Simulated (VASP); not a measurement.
# C₂H₂S: convergence, excited state by fixed occupations

C₂H₂S, molecule in box, 5 atoms in the cell. R2SCAN, excited states by fixed occupations; PAW potentials C, S, H (PBE set). VASP 6.6.1.

Wanted: vertical excitation within 0.03 eV; triplet within 0.03 eV.

Electron moved: highest filled to lowest empty level.

POSCAR:
```
H2C2S
1.0
   12.0810000000      0.0000000000      0.0000000000
    0.0000000000      9.8560000000      0.0000000000
    0.0000000000      0.0000000000      8.8140000000
C S H
2 1 2
Direct
    0.4188499000      0.4303150200      0.5029156800
    0.5179749500      0.4423172600      0.5056611900
    0.6568907300      0.4449652500      0.5121619200
    0.3311066400      0.4210419500      0.5002269000
    0.6688933600      0.5789580500      0.4878380800
```

The series start from Algorithm at fixed occupations: Damped, LDIAG false; Cutoff (eV): 430; SCF threshold (eV): 1e-5; Vacuum (Å): 8. Each series keeps the choices made before it, and each single choice may use up half of a tolerance. Times cover all steps of a run.

## Algorithm at fixed occupations

| Algorithm at fixed occupations | Vertical excitation (eV) | Triplet (eV) | Time (s) |
|---|---|---|---|
| Damped, LDIAG false | 4.328 | 4.255 | 119 |
| All, LDIAG false | 4.328 | 4.255 | 137 |
| VeryFast, LDIAG false | 4.328 | 4.255 | 198 |
| Normal | 4.328 | 4.255 | 170 |

## Cutoff (eV)

| Cutoff (eV) | Vertical excitation (eV) | Triplet (eV) | Time (s) |
|---|---|---|---|
| 300 | 4.351 | 4.279 | 68 |
| 360 | 4.335 | 4.262 | 91 |
| 430 | 4.328 | 4.255 | 119 |
| 520 | 4.326 | 4.253 | 178 |
| 650 (reference) | 4.325 | 4.253 | 240 |

## SCF threshold (eV)

| SCF threshold (eV) | Vertical excitation (eV) | Triplet (eV) | Time (s) |
|---|---|---|---|
| 0.0001 | 4.329 | 4.257 | 75 |
| 1e-5 | 4.335 | 4.262 | 91 |
| 1e-6 (reference) | 4.335 | 4.262 | 110 |

## Vacuum (Å)

| Vacuum (Å) | Vertical excitation (eV) | Triplet (eV) | Time (s) |
|---|---|---|---|
| 6 | 4.274 | 4.202 | 40 |
| 8 | 4.329 | 4.257 | 75 |
| 10 | 4.340 | 4.267 | 139 |
| 12 (reference) | 4.342 | 4.269 | 201 |

## Question

The rows run from the loosest to the tightest (no order: algorithm at fixed occupations). For each series: choose the loosest value from which every tighter one stays within half of the tolerance; where there is no order, keep the first row unless others stay within half of the tolerance and take at least 30 % less time, and then take the fastest.

## Answer

- Algorithm at fixed occupations: Damped, LDIAG false
- Cutoff (eV): 360
- SCF threshold (eV): 0.0001
- Vacuum (Å): 8

## All choices together

| Input | Vertical excitation (eV) | Triplet (eV) | Time (s) |
|---|---|---|---|
| fixed occupations from random orbitals, ALGO = Normal, at the starting cutoff and vacuum (naive) | 4.334 | 4.256 | 199 |
| chosen settings | 4.329 | 4.257 | 75 |
| reference settings throughout | 4.334 | 4.261 | 835 |

The tolerance is met.

## The input

INCAR.step1:
```
SYSTEM = H2C2S
ALGO     = Normal         ! electronic algorithm
EDIFF    = 1E-4           ! SCF threshold, eV
ENCUT    = 360            ! plane-wave cutoff, eV
ISMEAR   = 0              ! smearing method
ISPIN    = 2              ! spin polarisation
ISYM     = 0            
LASPH    = .True.         ! aspherical terms in the spheres
LCHARG   = .False.        ! write CHGCAR
LMAXMIX  = 4              ! l up to which the mixer works
LMIXTAU  = .True.       
LORBIT   = 11             ! projections on sites
LREAL    = .False.        ! projectors in reciprocal space
LWAVE    = .True.         ! write WAVECAR
MAGMOM   = 5*0            ! initial moments
METAGGA  = R2SCAN         ! meta-GGA
NBANDS   = 16             ! bands
NELM     = 200            ! most SCF steps
NUPDOWN  = 0              ! fixed moment
PREC     = Accurate       ! precision mode
SIGMA    = 0.01           ! smearing width, eV
```

INCAR.step2, as INCAR.step1 but for:
```
- ALGO = Normal
- ISMEAR = 0
- LWAVE = .True.
- NELM = 200
- NUPDOWN = 0
+ ALGO = Damped
+ FERDO = 7*1 1*0 1*1 7*0
+ FERWE = 8*1 8*0
+ ISMEAR = -2
+ ISTART = 1
+ LDIAG = .False.
+ LWAVE = .False.
+ NELM = 300
+ TIME = 0.4
```

INCAR.step3, as INCAR.step2 but for:
```
- FERDO = 7*1 1*0 1*1 7*0
- FERWE = 8*1 8*0
+ FERDO = 7*1 9*0
+ FERWE = 9*1 7*0
```

KPOINTS:
```
k-points
0
Gamma
  1 1 1
```

Commands (each step's output is kept before the next begins):
```
cat potpaw_PBE.64/C/POTCAR potpaw_PBE.64/S/POTCAR potpaw_PBE.64/H/POTCAR > POTCAR
cp INCAR.step1 INCAR
mpirun -np 4 vasp_gam > vasp.out
cp WAVECAR WAVECAR.0
cp INCAR.step2 INCAR
mpirun -np 4 vasp_gam > vasp.out
cp WAVECAR.0 WAVECAR
cp INCAR.step3 INCAR
mpirun -np 4 vasp_gam > vasp.out
```

The naive input happens to agree within the tolerance here, in 199 s.

Limits: The excited determinant mixes singlet and triplet.

The chosen input took VASP 6.6.1 75 s on 4 cores (AMD EPYC 9R45 (Zen 5)), a shared host.
